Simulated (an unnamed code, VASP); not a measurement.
# Ge71P (amorphous Ge) in two plane-wave programs, part 2 of 2

One calculation is typed for both programs; each brings its own data sets. How far apart do they land? Of the first pair: The structure shown is the start of the unnamed-code relaxation below; VASP solves that cell, so the two are compared at the walk's first step.

VASP 6.6.1 and the unnamed code.

So far. Step 4 (Differences): The forces differ by 2.4 meV/Å r.m.s., which is 2.6 % of the r.m.s. force of 0.093 eV/Å (both taken over all components). Moments aren't recorded for both runs of this pair, so they may hold unlike magnetic states. Step 5 (unnamed code: relaxation, PBE): This is the run of step 2 again, met here at its other cell.

## 6. VASP: single point, PBE, relaxed atoms in a fixed cell, pair 2

Level of this step: PBE, zero-moment start; plane waves and PAW (Ge_d, P) (VASP).

The same cell, functional, mesh and smearing now go to VASP, with its own data sets.

File INCAR:

```
SYSTEM = Ge71P
PREC = Accurate
ENCUT = 410
EDIFF = 1E-06
NELM = 200
ISMEAR = -1
SIGMA = 0.025
LREAL = Auto
ALGO = Normal
GGA = PE
NBANDS = 584
ISPIN = 2
MAGMOM = -0 0 0 0 0 0 0 0 0 0 0 0 0 0 -0 -0 0 0 0 0 0 0 -0 0 0 0 0 0 0 0 0 0 0 0 0 -0 0 0 0 0 0 0 0 0 0 -0 -0 0 0 0 0 0 0 0 0 -0 0 0 0 0 0 0 0 0 -0 0 0 -0 0 0 0 0
LORBIT = 11
LWAVE = .FALSE.
LCHARG = .FALSE.
ISIF = 2
LASPH = .TRUE.
GGA_COMPAT = .FALSE.
NCORE = 2
```

File POSCAR:

```
Ge71P
1.0
   11.9803000000      0.0000000000      0.0000000000
    0.0000000000     11.9803000000      0.0000000000
    0.0000000000      0.0000000000     11.9803000000
Ge P
71 1
Direct
    0.2630400000      0.9946200000      0.7621900000
    0.3825500000      0.5739900000      0.3939800000
    0.7757500000      0.8278000000      0.7880600000
    0.3676800000      0.3326400000      0.8557100000
    0.1350300000      0.0638800000      0.5020600000
    0.2075400000      0.6235400000      0.6481900000
    0.9599000000      0.8983900000      0.1733000000
    0.0675700000      0.4261100000      0.5401700000
    0.9355400000      0.5587900000      0.9488900000
    0.9880200000      0.9910700000      0.9360400000
    0.5617300000      0.2136500000      0.2881600000
    0.6252700000      0.9672300000      0.7300800000
    0.1111000000      0.8612300000      0.8295400000
    0.6755200000      0.0757000000      0.5553900000
    0.5529100000      0.8129400000      0.3895100000
    0.2421600000      0.9095500000      0.4258500000
    0.5000000000      0.1467200000      0.4750700000
    0.2338400000      0.6812800000      0.0403000000
    0.7381100000      0.3823900000      0.5992900000
    0.4165400000      0.3990600000      0.0468500000
    0.0597200000      0.0879500000      0.1370000000
    0.2423800000      0.3093200000      0.3051200000
    0.6494200000      0.9571200000      0.0504400000
    0.6691700000      0.6123100000      0.0107300000
    0.2695200000      0.8975700000      0.2245600000
    0.8778400000      0.2828600000      0.7732900000
    0.3734700000      0.7174400000      0.7411000000
    0.6948300000      0.6355000000      0.8032900000
    0.6628700000      0.3987000000      0.2551700000
    0.5653500000      0.6263300000      0.4839200000
    0.6907900000      0.0644700000      0.2200400000
    0.5411700000      0.3756600000      0.7162900000
    0.5291700000      0.5899700000      0.6881400000
    0.1589200000      0.4700300000      0.2050100000
    0.8693000000      0.3658500000      0.2391100000
    0.8249700000      0.8635000000      0.9923900000
    0.8970100000      0.8597700000      0.3768400000
    0.9426000000      0.3048800000      0.4236500000
    0.7338100000      0.5152400000      0.4230500000
    0.8556800000      0.1776200000      0.5775900000
    0.3532600000      0.5597400000      0.1712000000
    0.6204900000      0.4141000000      0.0499400000
    0.4362000000      0.7643100000      0.2220900000
    0.3899200000      0.2765200000      0.5966400000
    0.0809400000      0.3251300000      0.7245400000
    0.2313500000      0.7049700000      0.4542900000
    0.9606100000      0.2116900000      0.9740800000
    0.7135500000      0.9451000000      0.3889100000
    0.2162000000      0.1736600000      0.6662400000
    0.8565200000      0.5103800000      0.7496600000
    0.6594300000      0.2777800000      0.8794400000
    0.9603600000      0.8286700000      0.6861800000
    0.9856400000      0.6223400000      0.6113000000
    0.9539400000      0.9777300000      0.5420300000
    0.2180000000      0.4693400000      0.7962600000
    0.4294300000      0.9496500000      0.4775900000
    0.8537500000      0.1777400000      0.1536100000
    0.1144100000      0.6394900000      0.8791800000
    0.9032000000      0.6530200000      0.4106000000
    0.0865900000      0.1781600000      0.3374900000
    0.2739200000      0.4111500000      0.4806500000
    0.0018000000      0.4027800000      0.0725800000
    0.5709100000      0.0799300000      0.8989800000
    0.2732700000      0.0729100000      0.1066400000
    0.8466000000      0.6775700000      0.1013200000
    0.5441100000      0.7741900000      0.0476400000
    0.4316000000      0.9035000000      0.6737000000
    0.3869800000      0.2366500000      0.1771600000
    0.3746200000      0.7983000000      0.9382800000
    0.0880000000      0.6340000000      0.3163100000
    0.3688100000      0.0138600000      0.9327800000
    0.1191500000      0.7756600000      0.1739400000
```

File KPOINTS:

```
Automatic mesh
0
Gamma
1 1 1
0 0 0
```

Potentials, in the order of the species: Ge_d and P (PBE family, release 64).

On the command line:

```bash
$ mpirun -np 8 vasp_gam
```

Log:

```text
[... set-up lines as in an earlier step ...]
 entering main loop
       N       E                     dE             d eps       ncg     rms          rms(c)
DAV:   1     0.189176535402E+05    0.18918E+05   -0.35853E+05  2400   0.476E+03
DAV:   2     0.435432866911E+04   -0.14563E+05   -0.14058E+05  2336   0.107E+03
DAV:   3     0.534019924514E+03   -0.38203E+04   -0.36608E+04  2344   0.297E+02
DAV:   4    -0.235794293213E+03   -0.76981E+03   -0.71001E+03  2680   0.126E+02
[...]
DAV:  17    -0.311396611525E+03   -0.12074E-04   -0.10361E-04  2624   0.437E-02    0.451E-03
DAV:  18    -0.311396612860E+03   -0.13353E-05   -0.15896E-05  2168   0.308E-02    0.221E-03
DAV:  19    -0.311396613547E+03   -0.68694E-06   -0.53456E-06  1952   0.128E-02
   1 F= -.31139661E+03 E0= -.31137905E+03  d E =-.351213E-01  mag=    -0.0014
```

From OUTCAR (step 6):

```text
  FREE ENERGIE OF THE ION-ELECTRON SYSTEM (eV)
  ---------------------------------------------------
  free  energy   TOTEN  =      -311.3966135470 eV

  energy  without entropy=     -311.3614922837  energy(sigma->0) =     -311.37905292

 magnetization (x)
# of ion       s       p       d       tot
------------------------------------------
    1       -0.000   0.000  -0.000   0.000
    2        0.000  -0.000  -0.000  -0.000
    3        0.000  -0.000  -0.000  -0.000
    4       -0.000  -0.000  -0.000  -0.000
    5        0.000  -0.000  -0.000  -0.000
    6        0.000  -0.000  -0.000  -0.000
    7       -0.000   0.000  -0.000  -0.000
    8        0.000  -0.000  -0.000  -0.000
    9        0.000  -0.000  -0.000  -0.000
   10       -0.000  -0.000  -0.000  -0.000
   11        0.000  -0.000  -0.000  -0.000
   12        0.000  -0.000  -0.000  -0.000
   13       -0.000  -0.000  -0.000  -0.000
[...]
--------------------------------------------------
tot         -0.000  -0.000  -0.000  -0.001
```

The run ends at a pressure of 0.13 GPa, with forces up to 0.054 eV/Å.

## 7. Comparison

The largest component of a force difference here is 8 meV/Å.

## 8. What came out

```
r.m.s. force difference (single point, PBE, start cell, pair 1)                    : 2.4 meV/Å
r.m.s. force difference (single point, PBE, relaxed atoms in a fixed cell, pair 2) : 2.5 meV/Å
```

The r.m.s. force difference is 2.5 meV/Å (single point, PBE, relaxed atoms in a fixed cell, pair 2), within the 12 meV/Å picked in this series as the mark of a large difference. Such differences can come from data sets, numerical settings and the points named under the comparisons, not from the functional's error against experiment.

[Lines on the potential files, build, host, timing and source positions are cut from VASP's logs without a mark.]

[Logs are printed without paths, hosts, clocks, repeated set-up lines and the standing remarks that a program may print on its own settings, such as how far it seeks lower states.]

[Hosts, paths, dates, database ids (printed as entryN), source tags and the programs' standing remarks are cut or masked in the printed files.]

[VASP runs that did not converge can be left out without a line of their own.]
